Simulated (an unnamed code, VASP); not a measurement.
## Cross-check of ZnSe between VASP and the unnamed code

Aim: how closely do two programs agree when they are given the same cell, functional and k mesh? The cell is generated by rule, not measured, and may not be a known phase. The structure shown is the end of the unnamed-code relaxation below.

Program: the unnamed code. Level of theory: plane waves, with VASP 6.6.1 beside it; r2SCAN. Results are calculated unless marked as measured.

## Step 1: Starting point

Symmetry: R3m, No. 160, trigonal system. The conventional cell has a = 4.059 Å, b = 4.059 Å, c = 9.732 Å, α = 90.00°, β = 90.00°, γ = 120.00°. Zn has 4 Se at 2.46 to 2.47 Å nearest. Nearest to Se lie 4 Zn at 2.46 to 2.47 Å. Farther neighbours and most contacts between anions are not listed.

Structure file:

```cif
data_structure
_symmetry_space_group_name_H-M 'P 1'
_symmetry_Int_Tables_number 1
_cell_length_a 4.0590
_cell_length_b 4.0590
_cell_length_c 9.7318
_cell_angle_alpha 90.000
_cell_angle_beta 90.000
_cell_angle_gamma 120.000
_cell_volume 138.86
loop_
_atom_site_label
_atom_site_type_symbol
_atom_site_fract_x
_atom_site_fract_y
_atom_site_fract_z
_atom_site_occupancy
Zn1 Zn 0.00000 0.00000 0.99877 1
Zn2 Zn 0.33333 0.66667 0.33210 1
Zn3 Zn 0.66667 0.33333 0.66544 1
Se4 Se 0.00000 0.00000 0.25123 1
Se5 Se 0.33333 0.66667 0.58456 1
Se6 Se 0.66667 0.33333 0.91790 1
```

## Step 2: unnamed code: relaxation, r2SCAN

The unnamed code runs on its default PAW (the set named soft_2) files.

This run makes the geometry at which the two programs are then compared.

File input.yaml:

```yaml
crystal:
  lattice:
    - [4.059, 0.0, 0.0]
    - [-2.0295, 3.515197114, 0.0]
    - [0.0, 0.0, 9.9416165741]
  atoms:
    - { symbol: Zn, position: [0.0, 0.0, 0.0] }
    - { symbol: Se, position: [0.0, 0.0, 0.25] }
    - { symbol: Zn, position: [0.3333333333, 0.6666666667, 0.3333333333] }
    - { symbol: Se, position: [0.3333333333, 0.6666666667, 0.5833333333] }
    - { symbol: Zn, position: [0.6666666667, 0.3333333333, 0.6666666667] }
    - { symbol: Se, position: [0.6666666667, 0.3333333333, 0.9166666667] }
kpoints:
  mp_grid: { grid: [6, 6, 4] }
scf:
  occupations: { method: fixed }
  max_iter: 120
hamiltonian:
  xc: r2scan
output: {}
relax:
  f_tol: 0.01
  max_steps: 40
  cell: { fix: [a, b, angles] }
```

Run with:

```bash
$ dft run input.yaml --threads 4 --pin off --max-ram 10240MiB --backend cpu --events-out ev --progress --plain --runs-dir out
```

Numbers of over 12 decimals in the logs are rounded to 6 here.

Output:

```text
Engine: dft, x86_64-unknown-linux-gnu
Pseudopotentials: kind: paw
Pseudopotential: Zn, paw, valence charge 12, recommended cutoff 500 eV (meta_gga), Zn.paw
Pseudopotential: Se, paw, valence charge 16, recommended cutoff 500 eV (meta_gga), Se.paw
Functional definition: r2SCAN
  parameter k0 = 0.174
  parameter k1 = 0.065
  parameter a1 = 4.9479
  exchange = r2scan_x(k0 = k0, k1 = k1, a1 = a1)
  correlation = r2scan_c
Crystal: 6 atoms, lattice volume = 141.849 Å³
Basis set: ecut = 500 eV, 3631 PW (Γ), exchange–correlation on 120×120×300 points (64 copies of the dense FFT grid, shifted against one another)
Bands: 51, of which v1, the nominal top of the filled ones, is band 42 counted from 1 (41 counted from 0)
Symmetry: 18 space group operations
Space group: R3m (ITA 160), of the structure as read, at distance tolerance 5.2e-5 Å
k-points: 24 of 144 (time reversal used)
Non-local potential: Zn, projectors of the file, l = 0: 2, l = 1: 2, l = 2: 3, l = 3: 1
Non-local potential: Se, projectors of the file, l = 0: 2, l = 1: 2, l = 2: 3, l = 3: 1
PAW form: soft (Blöchl's): semilocal exchange-correlation on the pseudo side does not see the compensation charge
PAW frozen core: Zn, regenerated for the run's functional (the file was generated under x = pbe(κ = 0.804, μ = 0.219515), c = pbe(β = 0.066725))
PAW frozen core: Se, regenerated for the run's functional (the file was generated under x = pbe(κ = 0.804, μ = 0.219515), c = pbe(β = 0.066725))
PAW one-centre angular grid: Zn, 590 points (default); XC on 261 of its mesh's 2673 points in the sphere
PAW one-centre angular grid: Se, 590 points (default); XC on 160 Gauss nodes
Initial density: superposition of atomic densities (neutral atoms: chi_scale 0, normalization atom), corrected by the library's trained network
Initial wavefunctions: pseudopotential atomic-orbital guess
Functional: x = r2scan, c = r2scan; τ floored in thin density (d = 2e-4 eV/Å³)
SCF iter   1: F=—  HF=-26416.464721 eV  |F-HF|=—  |Δ(HF+E_count)|=         —  Δρ=1.39e-2  dr2=1.26e-1  dr2_τ=1.50e-2  ethr=1.77e-3  ⟨swp⟩=5.2  Hψ=4261  notcnv=0  defer=146
preconditioner: auto → Resta (q_TF=auto, 2.500 Å⁻¹)  ε∞=4.8  [insulator: Δε(μ)=1.698 eV  Ē_g=11.764 eV  n_scr=36 (ndim 8)  ℏωp=22.9 eV  f_vac=0.128  ε∞_Penn≈4.8]
SCF iter   2: F=—  HF=-26416.453035 eV  |F-HF|=—  |Δ(HF+E_count)|=   1.17e-2  Δρ=1.98e-3  dr2=5.93e-3  dr2_τ=5.60e-4  ethr=1.50e-4  ⟨swp⟩=2.3  Hψ=2062  notcnv=0  defer=154
SCF iter   3: F=—  HF=-26416.449832 eV  |F-HF|=—  |Δ(HF+E_count)|=   3.20e-3  Δρ=2.98e-3  dr2=6.43e-3  dr2_τ=2.57e-5  ethr=7.05e-6  ⟨swp⟩=2.2  Hψ=1769  notcnv=0  defer=113
automatic band count: iteration 3 solves 49 bands in place of 51: the levels show a gap, and the empty bands left out lie too high to hold charge; the band table lists the bands solved (type scf.n_extra_bands for more)
SCF iter   4: F=—  HF=-26416.449461 eV  |F-HF|=—  |Δ(HF+E_count)|=   3.71e-4  Δρ=1.04e-3  dr2=9.83e-4  dr2_τ=8.08e-6  ethr=7.05e-6  ⟨swp⟩=3.0  Hψ=2019  notcnv=0  defer=114
SCF iter   5: F=—  HF=-26416.449324 eV  |F-HF|=—  |Δ(HF+E_count)|=   1.37e-4  Δρ=2.11e-4  dr2=6.55e-5  dr2_τ=1.24e-6  ethr=1.17e-6  ⟨swp⟩=2.0  Hψ=2161  notcnv=0  defer=114
SCF iter   6: F=—  HF=-26416.449378 eV  |F-HF|=—  |Δ(HF+E_count)|=   5.49e-5  Δρ=9.52e-5  dr2=1.16e-5  dr2_τ=8.01e-8  ethr=7.80e-8  ⟨swp⟩=2.0  Hψ=1347  notcnv=0  defer=45
SCF iter   7: F=—  HF=-26416.449380 eV  |F-HF|=—  |Δ(HF+E_count)|=   1.60e-6  Δρ=1.19e-5  dr2=2.43e-7  dr2_τ=7.09e-9  ethr=1.38e-8  ⟨swp⟩=2.0  Hψ=1779  notcnv=0  defer=45
SCF iter   8: F=-26416.449380 eV  HF=-26416.449380 eV  |F-HF|=1.24e-8  |Δ(HF+E_count)|=   1.21e-7  Δρ=6.09e-6  dr2=4.76e-8  dr2_τ=3.54e-10  ethr=1.19e-10  ⟨swp⟩=4.0  Hψ=4229  notcnv=0
SCF 1 converged in 8 iterations: F = -26416.449380 eV  dr2 = 4.76e-8
  greatest PAW one-centre occupation: 1.000 electrons in one spin orbital (limit 2), on the Se atom at site 5 (counted from 0), in its partial waves of l = 2
relax step   1: F+E_penalty+E_count = -26416.44938016 eV  Δ(F+E_penalty+E_count) = +0.000e0 eV  max|allowed force component| = 6.292e-4 eV/Å  Δτ_max = 0.0000 Å  P = -2.345 GPa  Ω = 141.849 Å³  fix = [a, b, alpha, beta, gamma]  reactions: a -2.334, b -2.334 GPa  (8 SCF iters, dr2 threshold 1.00e-7 eV, accepted)
[...]
relax step   2: F+E_penalty+E_count = -26416.47196381 eV  Δ(F+E_penalty+E_count) = -2.258e-2 eV  max|allowed force component| = 1.631e-2 eV/Å  Δτ_max = 0.0125 Å  P = -1.184 GPa  Ω = 139.004 Å³  energy of the carried Pulay correction = +4.227e-4 eV  fix = [a, b, alpha, beta, gamma]  reactions: a -1.686, b -1.686 GPa  (7 SCF iters, dr2 threshold 6.00e-7 eV, accepted)
[...]
relax step   3: F+E_penalty+E_count = -26416.47209899 eV  Δ(F+E_penalty+E_count) = -1.352e-4 eV  max|allowed force component| = 6.762e-3 eV/Å  Δτ_max = 0.0003 Å  P = -1.117 GPa  Ω = 138.855 Å³  energy of the carried Pulay correction = +4.451e-4 eV  fix = [a, b, alpha, beta, gamma]  reactions: a -1.666, b -1.666 GPa  (5 SCF iters, dr2 threshold 8.16e-8 eV, accepted)
[...]
relax step   4: F+E_penalty+E_count = -26416.47172105 eV  Δ(F+E_penalty+E_count) = +3.779e-4 eV  max|allowed force component| = 6.799e-3 eV/Å  Δτ_max = 0.0000 Å  P = -1.121 GPa  Ω = 138.855 Å³  fix = [a, b, alpha, beta, gamma]  reactions: a -1.669, b -1.669 GPa  stress off target by 2.64e-2 GPa on what of the cell is left free  SCF on the basis re-selected at this cell (its energy is not comparable with the rows above)  (6 SCF iters)
basis re-selected at this cell: Δ(F+E_penalty+E_count) = +3.779e-4 eV, ΔP = -0.004 GPa vs the last step (what re-selecting the basis moved, of the pressure what is left beyond the Pulay correction that the steps carried, after the strain that the cell walked since its last selection, with what the two solves' SCF thresholds leave and, on support functions, any second-order correction that the steps lacked; it is no measure of the basis error at this ecutwfc). The dense FFT grid was sized anew with the basis: this SCF ran on 30×30×72 points, the steps before it on 30×30×75, so part of this shift can come from that change (see relax.cell in the input reference). [rest of the remark cut]
SCF converged after 6 iterations
Free energy (F): -26416.471721 eV
Harris-Foulkes:  -26416.471721 eV  (|F-HF|=7.28e-12)
Internal energy: -26416.471721 eV  (E = F + TS)
E sigma→0 (E₀):  -26416.471721 eV
Fermi energy:    6.315214 eV
--- Per-component energies (eV) ---
  E_band       = -1214.312121
  E_kinetic    = 747.371213
  E_local      = -13268.692325  (includes V_loc(G=0)·N_el)
  E_nonlocal   = 69.426156
  E_hartree    = 6151.907658
  E_xc         = -665.837973
  E_vxc        = -476.662474  (∫ρ·V_xc dr)
  E_paw        = -11327.215010  (= ΣΔE_a)
  E_vpaw       = -613.753147  (= ΣTr[D̂ρ^β])
  E_aug_tail   = -0.000765  (compensation charges beyond the density's cutoff)
  E_vtau       = 24.184359  (kinetic-family band-sum trace: ∫τ·v_τ [+ j·A + Jᵃ·Aᵃ] dr)
  E_ewald      = -8117.588509
  E_core_change = -5.842167  (= ΣΔE_core)
  E_smearing   = -0.000000  (= −TS)
  E_closure    = -0.000000  (closes the sum)
  Σ components = -26416.471721   (vs F -26416.471721, Δ=0.00e0)
--- Forces (eV/Å), atoms counted from 1 ---
  atom   1  Zn    -0.00000000     0.00000000     0.00680228
  atom   2  Se     0.00000000    -0.00000000    -0.00679564
  atom   3  Zn    -0.00000000     0.00000000     0.00680228
  atom   4  Se     0.00000000    -0.00000000    -0.00679564
  atom   5  Zn     0.00000000     0.00000000     0.00680228
  atom   6  Se     0.00000000    -0.00000000    -0.00679564
  max |Σ_I F_I| component: 1.99e-5 eV/Å
--- Stress (GPa, compression-positive) ---
       -1.668790       0.000000       0.000000
       -0.000000      -1.668790       0.000000
       -0.000000       0.000000      -0.026370
  P = ⅓ Tr σ = -1.1213 GPa (-11.213 kbar)
--- Relaxed structure (3 steps of the walk, 3 accepted, 1 SCFs on fresh bases) ---
  F+E_penalty+E_count = -26416.47172105 eV   max|allowed force component| = 6.799e-3 eV/Å   (the final SCF, on the basis selected at the relaxed cell)
  cell:  # Å, volume = 138.8552 Å³
    - [4.059000, 0, 0]
    - [-2.029500, 3.515197, 0]
    - [0, 0, 9.731804]
  atoms:
    - { symbol: Zn, position: [0, 0, -0.00123123] }
    - { symbol: Se, position: [0, 0, 0.251231] }
    - { symbol: Zn, position: [0.333333, 0.666667, 0.332102] }
    - { symbol: Se, position: [0.333333, 0.666667, 0.584565] }
    - { symbol: Zn, position: [0.666667, 0.333333, 0.665435] }
    - { symbol: Se, position: [0.666667, 0.333333, 0.917898] }
```

The job ended after 13 s (4 threads of Intel Xeon 6975P-C (Granite Rapids), shared host; peak memory 0.81 GiB).

## Step 3: VASP: single point, r2SCAN

The same cell, functional and mesh now go to VASP, with its own data sets.

Lines of VASP's logs that name or quote its potential files are left out.

File INCAR:

```
SYSTEM = ZnSe
PREC = Accurate
ENCUT = 550
EDIFF = 1E-06
NELM = 120
ISMEAR = 0
SIGMA = 0.01
LREAL = .FALSE.
ALGO = Normal
METAGGA = R2SCAN
LASPH = .TRUE.
NBANDS = 33
LORBIT = 11
LWAVE = .FALSE.
LCHARG = .FALSE.
ISIF = 2
GGA_COMPAT = .FALSE.
EFERMI = MIDGAP
LMIXTAU = .TRUE.
KPAR = 2
```

File POSCAR:

```
ZnSe
1.0
    4.0590000000      0.0000000000      0.0000000000
   -2.0295000000      3.5151971140      0.0000000000
    0.0000000000      0.0000000000      9.7318036769
Zn Se
3 3
Direct
    0.0000000000      0.0000000000      0.9987687671
    0.3333333333      0.6666666667      0.3321021004
    0.6666666667      0.3333333333      0.6654354337
    0.0000000000      0.0000000000      0.2512312329
    0.3333333333      0.6666666667      0.5845645663
    0.6666666667      0.3333333333      0.9178978996
```

File KPOINTS:

```
Automatic mesh
0
Gamma
6 6 4
0 0 0
```

The projector-augmented-wave data sets are Zn and Se (PBE family, release 64).

Run with:

```bash
$ mpirun -np 2 vasp_std
```

Output:

```text
[banner, memory and clock lines left out]
running    2 mpi-ranks, on    1 nodes
 distrk:  each k-point on    1 cores,    2 groups
 distr:  one band on    1 cores,    1 groups

 POSCAR found type information on POSCAR ZnSe
 POSCAR found :  2 types and       6 ions
|                                                                             |
|               ----> ADVICE to this user running VASP <----                  |
|                                                                             |
|     You enforced a specific xc type in the INCAR file but a different       |
|     [... a line on the potential file left out ...]
|     I HOPE YOU KNOW WHAT YOU ARE DOING!                                     |
|                                                                             |

 LDA part: xc-table for (None), standard interpolation
 POSCAR, INCAR and KPOINTS ok, starting setup
 FFT: planning ... GRIDC
 FFT: planning ... GRID_SOFT
 FFT: planning ... GRID
 WAVECAR not read
 entering main loop
       N       E                     dE             d eps       ncg     rms          rms(c)
DAV:   1     0.335131895663E+03    0.33513E+03   -0.26843E+04  1584   0.199E+03
DAV:   2    -0.385924906562E+02   -0.37372E+03   -0.36567E+03  1609   0.419E+02
DAV:   3    -0.818291843894E+02   -0.43237E+02   -0.42714E+02  1825   0.138E+02
DAV:   4    -0.830656348071E+02   -0.12365E+01   -0.12336E+01  1811   0.226E+01
DAV:   5    -0.830758173484E+02   -0.10183E-01   -0.10177E-01  1881   0.196E+00    0.845E+00
DAV:   6    -0.791000811979E+02    0.39757E+01   -0.43865E+00  1962   0.435E+01    0.743E+00
DAV:   7    -0.751706289373E+02    0.39295E+01   -0.11824E+00  1597   0.101E+01    0.363E+00
DAV:   8    -0.755690367692E+02   -0.39841E+00   -0.34202E-01  1599   0.522E+00    0.623E-01
DAV:   9    -0.733709112601E+02    0.21981E+01   -0.10542E+00  1614   0.709E+00    0.723E-01
DAV:  10    -0.742778663506E+02   -0.90696E+00   -0.26260E-01  1595   0.387E+00    0.444E-01
DAV:  11    -0.743130143532E+02   -0.35148E-01   -0.75864E-03  1868   0.665E-01    0.433E-01
DAV:  12    -0.744356560318E+02   -0.12264E+00   -0.11776E-02  1606   0.727E-01    0.300E-01
DAV:  13    -0.747013970377E+02   -0.26574E+00   -0.15141E-01  1632   0.249E+00    0.597E-01
DAV:  14    -0.746955388030E+02    0.58582E-02   -0.18221E-02  1799   0.107E+00    0.467E-01
[...]
DAV:  23    -0.747035581261E+02   -0.12224E-03   -0.75519E-04  1996   0.276E-01    0.264E-02
DAV:  24    -0.747035830648E+02   -0.24939E-04   -0.14054E-04  1728   0.764E-02    0.342E-02
DAV:  25    -0.747035613227E+02    0.21742E-04   -0.16180E-05  1712   0.330E-02    0.227E-02
DAV:  26    -0.747035562613E+02    0.50614E-05   -0.40370E-06  1491   0.163E-02    0.138E-02
DAV:  27    -0.747035590634E+02   -0.28022E-05   -0.10350E-06  1024   0.119E-02    0.134E-02
DAV:  28    -0.747035667508E+02   -0.76874E-05   -0.56309E-06  1424   0.176E-02    0.942E-03
DAV:  29    -0.747035694750E+02   -0.27242E-05   -0.35626E-06  1433   0.170E-02    0.354E-03
DAV:  30    -0.747035697121E+02   -0.23713E-06   -0.12404E-06   828   0.789E-03
   1 F= -.74703570E+02 E0= -.74703570E+02  d E =0.000000E+00
```

OUTCAR, selected parts (step 3):

```text
ion  position               nearest neighbor table
   1  0.000  0.000  0.999-   4 2.46   6 2.47   6 2.47   6 2.47
   2  0.333  0.667  0.332-   5 2.46   4 2.47   4 2.47   4 2.47
   3  0.667  0.333  0.665-   6 2.46   5 2.47   5 2.47   5 2.47
   4  0.000  0.000  0.251-   1 2.46   2 2.47   2 2.47   2 2.47
   5  0.333  0.667  0.585-   2 2.46   3 2.47   3 2.47   3 2.47
   6  0.667  0.333  0.918-   3 2.46   1 2.47   1 2.47   1 2.47

  LATTYP: Found a hexagonal cell.
 ALAT       =     4.0590000000
 C/A-ratio  =     2.3975865181

 Subroutine GETGRP returns: Found  6 space group operations
 (whereof  6 operations were pure point group operations)

The static configuration has the point symmetry C_3v.

 Found     24 irreducible k-points:

   k-points           NKPTS =     24   k-points in BZ     NKDIM =     24   number of bands    NBANDS=     33

   dimension x,y,z NGX =    32 NGY =   32 NGZ =   80
   dimension x,y,z NGXF=    64 NGYF=   64 NGZF=  160

   ENCUT  =  550.0 eV  40.42 Ry    6.36 a.u.   7.76  7.76 18.61*2*pi/ulx,y,z

   NELECT =      54.0000    total number of electrons

 k-points in reciprocal lattice and weights: Automatic mesh
   0.00000000  0.00000000  0.00000000       0.007
   0.16666667  0.00000000  0.00000000       0.042
   0.33333333  0.00000000  0.00000000       0.042
   0.50000000  0.00000000  0.00000000       0.021
   0.16666667  0.16666667  0.00000000       0.042
   0.33333333  0.16666667  0.00000000       0.083
   0.33333333  0.33333333  0.00000000       0.014
   0.00000000  0.00000000  0.25000000       0.014
   0.16666667  0.00000000  0.25000000       0.042
[...]
0.33333333  0.16666667  0.50000000       0.083
   0.33333333  0.33333333  0.50000000       0.014

 average (electrostatic) potential at core
       1 -42.7688       2 -42.7688       3 -42.7693       4 -60.5241       5 -60.5241
       6 -60.5241

 E-fermi :   2.0881

 k-point     1 :       0.0000    0.0000    0.0000
  band No.  band energies     occupation
    ...
     23       0.4154      2.00000
     24       0.4154      2.00000
     25       1.1162      2.00000
     26       1.1162      2.00000
     27       1.2338      2.00000
     28       2.9424      0.00000
     29       4.1729      0.00000
     30       4.1730      0.00000
     31       7.3932      0.00000
     32       7.3932      0.00000
    ...

 k-point     2 :       0.1667    0.0000    0.0000
  band No.  band energies     occupation
    ...
     23      -0.3312      2.00000
     24      -0.1469      2.00000
     25       0.3899      2.00000
     26       0.7723      2.00000
     27       0.9730      2.00000
     28       4.2449      0.00000
     29       5.1518      0.00000
     30       5.2894      0.00000
     31       7.0683      0.00000
     32       7.1652      0.00000
    ...

 k-point     3 :       0.3333    0.0000    0.0000
  band No.  band energies     occupation
    ...
     23      -0.9847      2.00000
     24      -0.8085      2.00000
     25       0.0287      2.00000
     26       0.1832      2.00000
     27       0.2548      2.00000
     28       4.8896      0.00000
     29       5.0073      0.00000
     30       5.6005      0.00000
     31       5.7520      0.00000
     32       7.4635      0.00000
    ...

  Total       -1.3626917     -1.3626917      0.0670668     -0.0000000      0.0000000      0.0000000
  in kB      -15.7233875    -15.7233875      0.7738492     -0.0000000      0.0000000      0.0000000
  external PRESSURE =     -10.2243086 kB  Pullay stress =       0.0000000 kB

  energy-cutoff  :      550.00
  volume of cell :      138.86
      direct lattice vectors                 reciprocal lattice vectors
     4.059000000  0.000000000  0.000000000     0.246366100  0.142239534  0.000000000
    -2.029500000  3.515197114  0.000000000     0.000000000  0.284479068  0.000000000
     0.000000000  0.000000000  9.731803677     0.000000000  0.000000000  0.102755875

 POSITION                                       TOTAL-FORCE (eV/Angst)
 -----------------------------------------------------------------------------------
      0.00000      0.00000      9.71982        -0.000000      0.000000      0.006254
     -0.00000      2.34346      3.23195        -0.000000      0.000000      0.006254
      2.02950      1.17173      6.47589         0.000000      0.000000      0.006254
      0.00000      0.00000      2.44493         0.000000     -0.000000     -0.006254
     -0.00000      2.34346      5.68887         0.000000     -0.000000     -0.006254
      2.02950      1.17173      8.93280        -0.000000     -0.000000     -0.006254
 -----------------------------------------------------------------------------------
    total drift:                                0.000000      0.000000     -0.002029

  FREE ENERGIE OF THE ION-ELECTRON SYSTEM (eV)
  ---------------------------------------------------
  free  energy   TOTEN  =       -74.7035697121 eV

  energy  without entropy=      -74.7035697121  energy(sigma->0) =      -74.70356971

 total charge
# of ion       s       p       d       tot
------------------------------------------
    1        0.507   0.430   9.802  10.738
    2        0.507   0.430   9.802  10.738
    3        0.507   0.430   9.802  10.738
    4        1.431   2.473   0.028   3.933
    5        1.431   2.473   0.028   3.933
    6        1.431   2.473   0.028   3.933
--------------------------------------------------
tot          5.813   8.710  29.492  44.014

[... 3 further parts left out ...]
```

The run ends at a pressure of -1.02 GPa, with forces up to 0.0063 eV/Å.

## Step 4: Side by side

Known differences besides the potentials themselves: VASP keeps PBE cores, the unnamed code makes them for the functional; fixed occupations in the unnamed code, narrow Gaussian smearing in VASP; the data sets hold 84 valence electrons in the unnamed code (on its default PAW (the set named soft_2) files) and 54 in VASP; the cutoff is 500 eV in the unnamed code and 550 eV in VASP; the unnamed code's pressure holds a Pulay correction, VASP's none. Total energies have different zeros and are not compared.

The two programs side by side:

| quantity | unnamed code | VASP | difference |
| --- | --- | --- | --- |
| pressure (GPa) | -1.12 | -1.02 | -0.10 |
| gap on the k mesh (eV) | 1.707 | 1.709 | -0.002 |

A gap on the mesh is an upper bound, since the band edges may lie between its points.

## Step 5: Summary of results

```yaml
difference_in_gap_on_the_k_mesh_single_point_r2scan: -0.0019 eV
```

**Reading.** The difference in gap on the k mesh is -0.0019 eV (single point, r2SCAN), within the 0.08 eV picked in this series as the mark of a large difference. The data sets hold unlike numbers of valence electrons (84 in the unnamed code and 54 in VASP), so part of the differences may come from the potentials. Such differences can come from data sets, numerical settings and the points named under the comparisons, not from the functional's error against experiment.

[Lines on the potential files, build, host, timing and source positions are cut from VASP's logs without a mark.]

[Logs are printed without paths, hosts, clocks, repeated set-up lines and the standing remarks that a program may print on its own settings, such as how far it seeks lower states.]

[Hosts, paths, dates, database ids (printed as entryN), source tags and the programs' standing remarks are cut or masked in the printed files.]

[VASP runs that did not converge can be left out without a line of their own.]
